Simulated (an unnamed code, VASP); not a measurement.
# Cross-check of Hf (Hf(0001)) between VASP and the unnamed code

One calculation is typed for both programs; each brings its own data sets and cutoff. How far apart do they land?

Method: plane waves, with VASP 6.6.1 beside it; single point at PBE, in the unnamed code.

In doubt: too few empty bands were carried, so the values of those runs are not to be relied on.

## (1) The starting structure

The cell holds 7 atoms: 7 Hf. Cell: a = 3.200 Å, b = 3.200 Å, c = 33.187 Å, α = 90.0°, β = 90.0°, γ = 60.0°. Vacuum lies along c.

Structure file:

```
Hf
1.0
     3.20000    0.00000    0.00000
     1.60000    2.77128    0.00000
     0.00000    0.00000   33.18720
Hf
7
Direct
  0.00000 0.00000 0.27119
  0.66667 0.66667 0.34746
  0.00000 0.00000 0.42373
  0.66667 0.66667 0.50000
  0.00000 0.00000 0.57627
  0.66667 0.66667 0.65254
  0.00000 0.00000 0.72881
```

## (2) VASP: single point, PBE

A single point gives forces, pressure and levels at one fixed geometry, so differences don't come from the geometry; what else differs is listed under the comparison.

Lines of VASP's logs that name or quote its potential files are left out.

The input, INCAR:

```
SYSTEM = Hf
PREC = Normal
ENCUT = 300
EDIFF = 1E-06
NELM = 120
ISMEAR = -1
SIGMA = 0.1
LREAL = .FALSE.
ALGO = Fast
GGA = PE
NBANDS = 32
LORBIT = 11
LWAVE = .FALSE.
LCHARG = .TRUE.
IDIPOL = 3
LDIPOL = .TRUE.
DIPOL = 0.5 0.5 0.5
LVHAR = .TRUE.
LVACPOTAV = .TRUE.
LELF = .TRUE.
NEDOS = 1500
```

The input, POSCAR:

```
Hf
1.0
    3.2000000000      0.0000000000      0.0000000000
    1.6000000000      2.7712812921      0.0000000000
    0.0000000000      0.0000000000     33.1872000000
Hf
7
Direct
    0.0000000000      0.0000000000      0.2711888921
    0.6666666667      0.6666666667      0.3474592614
    0.0000000000      0.0000000000      0.4237296307
    0.6666666667      0.6666666667      0.5000000000
    0.0000000000      0.0000000000      0.5762703693
    0.6666666667      0.6666666667      0.6525407386
    0.0000000000      0.0000000000      0.7288111079
```

The input, KPOINTS:

```
Automatic mesh
0
Gamma
15 15 1
0 0 0
```

Potentials, in the order of the species: Hf (PBE family, release 64).

The run is started by

```sh
mpirun -np 2 vasp_std
```

Numbers of over 12 decimals in the logs are rounded to 6 here.

Output:

```text
[banner, memory and clock lines left out]
running    2 mpi-ranks, on    1 nodes
 distrk:  each k-point on    2 cores,    1 groups
 distr:  one band on    1 cores,    2 groups

 POSCAR found type information on POSCAR Hf
 POSCAR found :  1 types and       7 ions
 LDA part: xc-table for (Slater+PW92), standard interpolation
 POSCAR, INCAR and KPOINTS ok, starting setup
 FFT: planning ... GRIDC
 FFT: planning ... GRID_SOFT
 FFT: planning ... GRID
 WAVECAR not read
 entering main loop
       N       E                     dE             d eps       ncg     rms          rms(c)
DAV:   1     0.220681782900E+02    0.22068E+02   -0.64691E+03  1728   0.419E+02
DAV:   2    -0.638788414761E+02   -0.85947E+02   -0.77472E+02  2480   0.936E+01
DAV:   3    -0.721521005006E+02   -0.82733E+01   -0.78104E+01  2248   0.267E+01
DAV:   4    -0.725807711945E+02   -0.42867E+00   -0.42394E+00  2760   0.605E+00
DAV:   5    -0.725965227864E+02   -0.15752E-01   -0.15737E-01  2736   0.109E+00    0.238E+01
RMM:   6    -0.115359747336E+03   -0.42763E+02   -0.48327E+01  2687   0.127E+01    0.213E+01
RMM:   7    -0.932811456480E+02    0.22079E+02   -0.18671E+01  2173   0.932E+00    0.194E+01
RMM:   8    -0.731618365332E+02    0.20119E+02   -0.77427E+00  2199   0.667E+00    0.107E+01
RMM:   9    -0.682950557697E+02    0.48668E+01   -0.16409E+00  2057   0.341E+00    0.550E+00
RMM:  10    -0.680987849027E+02    0.19627E+00   -0.44056E-01  2397   0.178E+00    0.380E+00
RMM:  11    -0.679173403506E+02    0.18144E+00   -0.19536E-01  2423   0.119E+00    0.272E+00
RMM:  12    -0.677626006563E+02    0.15474E+00   -0.33411E-01  2243   0.163E+00    0.445E-01
RMM:  13    -0.677650924481E+02   -0.24918E-02   -0.78992E-02  2657   0.711E-01    0.278E-01
RMM:  14    -0.677668348249E+02   -0.17424E-02   -0.80802E-03  2485   0.230E-01    0.213E-01
RMM:  15    -0.677654210693E+02    0.14138E-02   -0.48730E-03  2240   0.200E-01    0.133E-01
RMM:  16    -0.677656087775E+02   -0.18771E-03   -0.22431E-03  2655   0.108E-01    0.132E-01
RMM:  17    -0.677654969287E+02    0.11185E-03   -0.34916E-04  2369   0.481E-02    0.705E-02
RMM:  18    -0.677654808536E+02    0.16075E-04   -0.32649E-04  2139   0.542E-02    0.278E-02
RMM:  19    -0.677654783597E+02    0.24939E-05   -0.54903E-05  2401   0.208E-02    0.852E-03
RMM:  20    -0.677655565318E+02   -0.78172E-04   -0.28486E-05  2387   0.130E-02    0.865E-03
RMM:  21    -0.677655773940E+02   -0.20862E-04   -0.11779E-05  2384   0.696E-03    0.619E-03
RMM:  22    -0.677656039562E+02   -0.26562E-04   -0.83880E-06  2241   0.643E-03    0.318E-03
RMM:  23    -0.677656047607E+02   -0.80449E-06   -0.12765E-06  1615   0.286E-03
|                                                                             |
|           W    W    AA    RRRRR   N    N  II  N    N   GGGG   !!!           |
|           W    W   A  A   R    R  NN   N  II  NN   N  G    G  !!!           |
|           W    W  A    A  R    R  N N  N  II  N N  N  G       !!!           |
|           W WW W  AAAAAA  RRRRR   N  N N  II  N  N N  G  GGG   !            |
|           WW  WW  A    A  R   R   N   NN  II  N   NN  G    G                |
|           W    W  A    A  R    R  N    N  II  N    N   GGGG   !!!           |
|                                                                             |
|     Did not find any points to average over, which means that no vacuum     |
|     field-free region was found. Please increase the size of  your cell     |
|     in the dimension of the dipole correction to obtain accurate            |
|     workfunction values.                                                    |
|                                                                             |

   1 F= -.67765605E+02 E0= -.67620797E+02  d E =-.289616E+00
```

Hardware: 2 MPI ranks of AMD EPYC 7R43 (Zen 3), shared host.

From OUTCAR (step 2):

```text
ion  position               nearest neighbor table
   1  0.000  0.000  0.271-   2 3.13   2 3.13   2 3.13
   2  0.667  0.667  0.347-   1 3.13   3 3.13   1 3.13   3 3.13   1 3.13   3 3.13
   3  0.000  0.000  0.424-   4 3.13   2 3.13   4 3.13   2 3.13   4 3.13   2 3.13
   4  0.667  0.667  0.500-   3 3.13   5 3.13   3 3.13   5 3.13   3 3.13   5 3.13
   5  0.000  0.000  0.576-   4 3.13   6 3.13   4 3.13   6 3.13   4 3.13   6 3.13
   6  0.667  0.667  0.653-   7 3.13   5 3.13   7 3.13   5 3.13   7 3.13   5 3.13
   7  0.000  0.000  0.729-   6 3.13   6 3.13   6 3.13

  LATTYP: Found a hexagonal cell.
 ALAT       =     3.2000000000
 C/A-ratio  =    10.3710000000

 Subroutine GETGRP returns: Found 12 space group operations
 (whereof 12 operations were pure point group operations)

The static configuration has the point symmetry D_3h.

 Found     27 irreducible k-points:

   k-points           NKPTS =     27   k-points in BZ     NKDIM =     27   number of bands    NBANDS=     32

   dimension x,y,z NGX =    14 NGY =   14 NGZ =  144
   dimension x,y,z NGXF=    28 NGYF=   28 NGZF=  288

   ENCUT  =  300.0 eV  22.05 Ry    4.70 a.u.   4.52  4.52 46.87*2*pi/ulx,y,z

   NELECT =      28.0000    total number of electrons

 k-points in reciprocal lattice and weights: Automatic mesh
   0.00000000  0.00000000  0.00000000       0.004
   0.06666667  0.00000000  0.00000000       0.027
   0.13333333  0.00000000  0.00000000       0.027
   0.20000000  0.00000000  0.00000000       0.027
   0.26666667  0.00000000  0.00000000       0.027
   0.33333333  0.00000000  0.00000000       0.027
   0.40000000 -0.00000000  0.00000000       0.027
   0.46666667 -0.00000000  0.00000000       0.027
   0.13333333  0.06666667  0.00000000       0.027
[...]
-0.40000000  0.26666667  0.00000000       0.053
  -0.33333333  0.33333333  0.00000000       0.009

 dipolmoment           0.000000      0.000000     -0.000000 electrons x Angstroem

 average (electrostatic) potential at core
       1 -40.7229       2 -40.2455       3 -40.2644       4 -40.3178       5 -40.2644
       6 -40.2455       7 -40.7229

 E-fermi :   0.8287

 k-point     1 :       0.0000    0.0000    0.0000
  band No.  band energies     occupation
    ...
      5      -3.7367      2.00000
      6      -3.1580      2.00000
      7      -2.8822      2.00000
      8       0.7241      1.48013
      9       0.7837      1.22158
     10       0.9961      0.31587
     11       1.1355      0.08887
     12       1.4129      0.00579
     13       1.4142      0.00571
     14       1.8761      0.00006
    ...

 k-point     2 :       0.0667    0.0000    0.0000
  band No.  band energies     occupation
    ...
      6      -3.0253      2.00000
      7      -2.7489      2.00000
      8       0.6618      1.68292
      9       0.7232      1.48341
     10       0.9024      0.64754
     11       1.0133      0.27266
     12       1.2545      0.02792
     13       1.3690      0.00897
     14       1.6723      0.00043
     15       1.7025      0.00032
    ...

 k-point     3 :       0.1333    0.0000    0.0000
  band No.  band energies     occupation
    ...
      8       0.4073      1.97087
      9       0.4097      1.97017
     10       0.7425      1.40606
     11       0.7485      1.38077
     12       0.9101      0.61399
     13       1.1565      0.07266
     14       1.3098      0.01616
     15       1.3192      0.01471
     16       1.4630      0.00351
     17       1.6810      0.00040
    ...

  Total       -3.1824870     -3.1824870     -3.4289306      0.0000000     -0.0000000     -0.0000000
  in kB      -17.3251108    -17.3251108    -18.6667228      0.0000000     -0.0000000     -0.0000000
  external PRESSURE =     -17.7723148 kB  Pullay stress =       0.0000000 kB

  energy-cutoff  :      300.00
  volume of cell :      294.31
      direct lattice vectors                 reciprocal lattice vectors
     3.200000000  0.000000000  0.000000000     0.312500000 -0.180421959  0.000000000
     1.600000000  2.771281292  0.000000000     0.000000000  0.360843918  0.000000000
     0.000000000  0.000000000 33.187200000     0.000000000  0.000000000  0.030132099

 POSITION                                       TOTAL-FORCE (eV/Angst)
 -----------------------------------------------------------------------------------
      0.00000      0.00000      9.00000         0.000000      0.000000      0.663622
      3.20000      1.84752     11.53120        -0.000000      0.000000     -0.733546
      0.00000      0.00000     14.06240         0.000000      0.000000      0.128056
      3.20000      1.84752     16.59360        -0.000000     -0.000000     -0.000000
      0.00000      0.00000     19.12480         0.000000      0.000000     -0.128056
      3.20000      1.84752     21.65600        -0.000000      0.000000      0.733546
      0.00000      0.00000     24.18720         0.000000     -0.000000     -0.663622
 -----------------------------------------------------------------------------------
    total drift:                                0.000000      0.000000      0.000000

  FREE ENERGIE OF THE ION-ELECTRON SYSTEM (eV)
  ---------------------------------------------------
  free  energy   TOTEN  =       -67.7656047607 eV

  energy  without entropy=      -67.4759892499  energy(sigma->0) =      -67.62079701

 vacuum level on the upper side and lower side of the slab         5.194         5.194

 total charge
# of ion       s       p       d       tot
------------------------------------------
    1        0.630   0.359   1.880   2.869
    2        0.609   0.485   1.981   3.074
    3        0.613   0.482   1.991   3.086
    4        0.613   0.477   1.990   3.080
    5        0.613   0.482   1.991   3.086
    6        0.609   0.485   1.981   3.074
    7        0.630   0.359   1.880   2.869
--------------------------------------------------
tot          4.318   3.128  13.692  21.139

[... 3 further parts left out ...]
```

The data set Hf keeps the semicore shell frozen, which is cheaper and a little less accurate.

[end of part 1 of 2]

[Lines on the potential files, build, host, timing and source positions are cut from VASP's logs without a mark.]

[Logs are printed without paths, hosts, clocks, repeated set-up lines and the standing remarks that a program may print on its own settings, such as how far it seeks lower states.]

[Hosts, paths, dates, database ids (printed as entryN), source tags and the programs' standing remarks are cut or masked in the printed files.]

[The remark on too few empty bands rests on warnings of the unnamed-code runs; the VASP runs of these pairs gave none.]
